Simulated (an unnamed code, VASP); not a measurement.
# MoS2 in two plane-wave programs, part 2 of 2

Aim: how closely do two programs agree when they are given the same cell, functional and k mesh? The cell is taken from a series of runs on this material, whose earlier steps may have relaxed, scaled, displaced or heated it; both programs get it as it stands.

VASP 6.6.1 and the unnamed code.

So far: The starting structure; the unnamed code: single point, HSE06.

**3. VASP: single point, HSE06**

Level of this step: HSE06, no spin polarisation; plane waves and PAW (Mo_sv, S) (VASP).

The same cell, functional and mesh now go to VASP, with its own data sets.

Lines of VASP's logs that name or quote its potential files are left out.

The run reads the wave functions of an earlier VASP run, which isn't shown here.

The input, INCAR:

```
SYSTEM = MoS2
PREC = Accurate
ENCUT = 400
EDIFF = 1E-06
NELM = 100
ISMEAR = 0
SIGMA = 0.01
LREAL = .FALSE.
ALGO = Normal
LHFCALC = .TRUE.
AEXX = 0.25
GGA = PE
HFSCREEN = 0.208
LASPH = .TRUE.
NBANDS = 19
PRECFOCK = Fast
LORBIT = 11
LWAVE = .FALSE.
LCHARG = .FALSE.
KPAR = 8
ISIF = 2
LDIPOL = .TRUE.
IDIPOL = 3
DIPOL = 0.5 0.5 0.5
LVHAR = .TRUE.
```

The input, POSCAR:

```
MoS2
1.0
    3.1845368756      0.0000000000      0.0000000000
   -1.5922684378      2.7578898336      0.0000000000
    0.0000000000      0.0000000000     29.5000000000
Mo S
1 2
Direct
    0.3333333333      0.6666666667      0.5000000000
    0.6666666667      0.3333333333      0.5529685483
    0.6666666667      0.3333333333      0.4470314517
```

The input, KPOINTS:

```
Automatic mesh
0
Gamma
9 9 1
0 0 0
```

PAW data sets: Mo_sv and S (PBE family, release 64).

Run with:

```sh
> mpirun -np 8 vasp_std
```

Numbers of over 12 decimals in the logs are rounded to 6 here.

Output:

```text
[banner, memory and clock lines left out]
running    8 mpi-ranks, on    1 nodes
 distrk:  each k-point on    1 cores,    8 groups
 distr:  one band on    1 cores,    1 groups

 POSCAR found type information on POSCAR MoS
 POSCAR found :  2 types and       3 ions
|                                                                             |
|           W    W    AA    RRRRR   N    N  II  N    N   GGGG   !!!           |
|           W    W   A  A   R    R  NN   N  II  NN   N  G    G  !!!           |
|           W    W  A    A  R    R  N N  N  II  N N  N  G       !!!           |
|           W WW W  AAAAAA  RRRRR   N  N N  II  N  N N  G  GGG   !            |
|           WW  WW  A    A  R   R   N   NN  II  N   NN  G    G                |
|           W    W  A    A  R    R  N    N  II  N    N   GGGG   !!!           |
|                                                                             |
|     For optimal performance we recommend to set                             |
|       NCORE = 2 up to number-of-cores-per-socket                            |
|     NCORE specifies how many cores store one orbital (NPAR=cpu/NCORE).      |
|     This setting can greatly improve the performance of VASP for DFT.       |
|     The default, NCORE=1 might be grossly inefficient on modern             |
|     multi-core architectures or massively parallel machines. Do your        |
|     Unfortunately you need to use the default for GW and RPA                |
|     calculations (for HF NCORE is supported but not extensively tested      |
|     yet).                                                                   |
|                                                                             |

 LDA part: xc-table for (Slater+PW92), standard interpolation
 found WAVECAR, reading the header
 POSCAR, INCAR and KPOINTS ok, starting setup
 FFT: planning ... GRIDC
 FFT: planning ... GRID_SOFT
 FFT: planning ... GRID
 reading WAVECAR
 the WAVECAR file was read successfully
 initial charge from wavefunction
 entering main loop
       N       E                     dE             d eps       ncg     rms          rms(c)
DAV:   1    -0.261752952076E+02   -0.26175E+02   -0.67987E-01   522   0.560E+00    0.267E+00
DAV:   2    -0.261494221551E+02    0.25873E-01   -0.15177E-01   492   0.301E+00    0.142E+00
DAV:   3    -0.261527227046E+02   -0.33005E-02   -0.77985E-03   530   0.581E-01    0.688E-01
DAV:   4    -0.261511497585E+02    0.15729E-02   -0.74015E-03   501   0.481E-01    0.332E-01
DAV:   5    -0.261512521253E+02   -0.10237E-03   -0.10277E-03   498   0.231E-01    0.180E-01
DAV:   6    -0.261512223566E+02    0.29769E-04   -0.41029E-04   527   0.126E-01    0.107E-01
DAV:   7    -0.261512326544E+02   -0.10298E-04   -0.26282E-05   498   0.463E-02    0.526E-02
DAV:   8    -0.261512399601E+02   -0.73056E-05   -0.17041E-05   564   0.253E-02    0.256E-02
DAV:   9    -0.261512450099E+02   -0.50498E-05   -0.24263E-06   450   0.113E-02    0.164E-02
DAV:  10    -0.261512496379E+02   -0.46280E-05   -0.79931E-07   430   0.540E-03    0.946E-03
DAV:  11    -0.261512528706E+02   -0.32328E-05   -0.24228E-07   362   0.387E-03    0.509E-03
DAV:  12    -0.261512557556E+02   -0.28849E-05   -0.12530E-07   387   0.210E-03    0.295E-03
DAV:  13    -0.261512578349E+02   -0.20794E-05   -0.71108E-08   354   0.133E-03    0.193E-03
DAV:  14    -0.261512594587E+02   -0.16238E-05   -0.49995E-08   363   0.100E-03    0.132E-03
DAV:  15    -0.261512608246E+02   -0.13659E-05   -0.36685E-08   330   0.773E-04    0.968E-04
DAV:  16    -0.261512618689E+02   -0.10443E-05   -0.31056E-08   331   0.609E-04    0.791E-04
DAV:  17    -0.261512627570E+02   -0.88807E-06   -0.28534E-08   316   0.502E-04
   1 F= -.26151263E+02 E0= -.26151263E+02  d E =-.308725E-49
```

OUTCAR, selected parts (step 3):

```text
ion  position               nearest neighbor table
   1  0.333  0.667  0.500-   2 2.41   3 2.41   2 2.41   3 2.41   2 2.41   3 2.41
   2  0.667  0.333  0.553-   1 2.41   1 2.41   1 2.41
   3  0.667  0.333  0.447-   1 2.41   1 2.41   1 2.41

  LATTYP: Found a hexagonal cell.
 ALAT       =     3.1845368756
 C/A-ratio  =     9.2635133937

 Subroutine GETGRP returns: Found 12 space group operations
 (whereof 12 operations were pure point group operations)

The static configuration has the point symmetry D_3h.

 Found     12 irreducible k-points:

   k-points           NKPTS =     12   k-points in BZ     NKDIM =     81   number of bands    NBANDS=     19

   dimension x,y,z NGX =    24 NGY =   24 NGZ =  192
   dimension x,y,z NGXF=    48 NGYF=   48 NGZF=  384

   ENCUT  =  400.0 eV  29.40 Ry    5.42 a.u.   5.19  5.19 48.11*2*pi/ulx,y,z

   NELECT =      26.0000    total number of electrons

 k-points in reciprocal lattice and weights: Automatic mesh
   0.00000000  0.00000000  0.00000000       0.012
   0.11111111 -0.00000000  0.00000000       0.074
   0.22222222  0.00000000  0.00000000       0.074
   0.33333333 -0.00000000  0.00000000       0.074
   0.44444444  0.00000000  0.00000000       0.074
   0.11111111  0.11111111  0.00000000       0.074
   0.22222222  0.11111111  0.00000000       0.148
   0.33333333  0.11111111  0.00000000       0.148
   0.44444444  0.11111111  0.00000000       0.074
   0.22222222  0.22222222  0.00000000       0.074
   0.33333333  0.22222222  0.00000000       0.148
   0.33333333  0.33333333  0.00000000       0.025

  exchange ACFDT corr.  =         0.00000000  see jH, gK, PRB 81, 115126

 dipolmoment           0.000000      0.000000     -0.000000 electrons x Angstroem

 average (electrostatic) potential at core
       1 -79.7592       2 -91.0778       3 -91.0778

 E-fermi :  -3.5920

 k-point     1 :       0.0000    0.0000    0.0000
  band No.  band energies     occupation
    ...
      9      -6.7153      2.00000
     10      -5.7931      2.00000
     11      -5.3903      2.00000
     12      -5.3903      2.00000
     13      -3.7482      2.00000
     14      -0.2079      0.00000
     15      -0.2079      0.00000
     16       0.0311      0.00000
     17       0.0311      0.00000
     18       2.3296      0.00000
    ...

 k-point     2 :       0.1111   -0.0000    0.0000
  band No.  band energies     occupation
    ...
      9      -6.5169      2.00000
     10      -6.5044      2.00000
     11      -5.7003      2.00000
     12      -5.0230      2.00000
     13      -3.8748      2.00000
     14      -0.4430      0.00000
     15      -0.3954      0.00000
     16      -0.1908      0.00000
     17       0.1301      0.00000
     18       2.6264      0.00000
    ...

 k-point     3 :       0.2222    0.0000    0.0000
  band No.  band energies     occupation
    ...
      9      -7.4824      2.00000
     10      -6.3387      2.00000
     11      -5.9562      2.00000
     12      -5.1970      2.00000
     13      -4.3942      2.00000
     14      -0.8894      0.00000
     15      -0.6123      0.00000
     16      -0.1844      0.00000
     17       0.7840      0.00000
     18       3.3137      0.00000
    ...

  Total       -1.7287793     -1.7287793     -1.8393506      0.0000000      0.0000000      0.0000000
  in kB      -10.6906703    -10.6906703    -11.3744362      0.0000000      0.0000000      0.0000000
  external PRESSURE =     -10.9185923 kB  Pullay stress =       0.0000000 kB

  energy-cutoff  :      400.00
  volume of cell :      259.09
      direct lattice vectors                 reciprocal lattice vectors
     3.184536876  0.000000000  0.000000000     0.314017403  0.181298032  0.000000000
    -1.592268438  2.757889834  0.000000000     0.000000000  0.362596065  0.000000000
     0.000000000  0.000000000 29.500000000     0.000000000  0.000000000  0.033898305

 POSITION                                       TOTAL-FORCE (eV/Angst)
 -----------------------------------------------------------------------------------
     -0.00000      1.83859     14.75000        -0.000000      0.000000      0.000000
      1.59227      0.91930     16.31257         0.000000      0.000000     -0.549450
      1.59227      0.91930     13.18743         0.000000      0.000000      0.549450
 -----------------------------------------------------------------------------------
    total drift:                               -0.000000     -0.000000      0.000000

  FREE ENERGIE OF THE ION-ELECTRON SYSTEM (eV)
  ---------------------------------------------------
  free  energy   TOTEN  =       -26.1512627570 eV

  energy  without entropy=      -26.1512627570  energy(sigma->0) =      -26.15126276

 vacuum level on the upper side and lower side of the slab         2.637         2.637

 total charge
# of ion       s       p       d       tot
------------------------------------------
    1        2.289   6.227   3.868  12.385
    2        1.358   2.344   0.000   3.702
    3        1.358   2.344   0.000   3.702
--------------------------------------------------
tot          5.005  10.915   3.868  19.789

[... 3 further parts left out ...]
```

**4. Comparison**

Known differences besides the potentials themselves: exact exchange at q = 0 is treated differently, which shows on coarse meshes; VASP keeps PBE cores, the unnamed code makes them for the functional; fixed occupations in the unnamed code, narrow Gaussian smearing in VASP; the unnamed code cuts the interaction across the vacuum, VASP repeats the sheet with a dipole correction (LDIPOL); the cutoff is 420 eV in the unnamed code and 400 eV in VASP; VASP takes a coarser grid for exact exchange (PRECFOCK = Fast). Total energies have different zeros and are not compared.

Compared:

```tsv
quantity	unnamed code	VASP	difference
gap on the k mesh (eV)	2.128	2.129	-0.002
```

A gap on the mesh is an upper bound, since the band edges may lie between its points. Where the cell holds vacuum, a pressure given here is an average over it and none of the material.

**5. Summary of results**

```yaml
difference_in_gap_on_the_k_mesh_single_point_hse06: -0.0016 eV
```

What this shows: The difference in gap on the k mesh is -0.0016 eV (single point, HSE06), within the 0.08 eV picked in this series as the mark of a large difference. How closely two codes agree says nothing of how well the functional describes the real material.

[Lines on the potential files, build, host, timing and source positions are cut from VASP's logs without a mark.]

[Logs are printed without paths, hosts, clocks, repeated set-up lines and the standing remarks that a program may print on its own settings, such as how far it seeks lower states.]

[Hosts, paths, dates, database ids (printed as entryN), source tags and the programs' standing remarks are cut or masked in the printed files.]

[VASP runs that did not converge can be left out without a line of their own.]
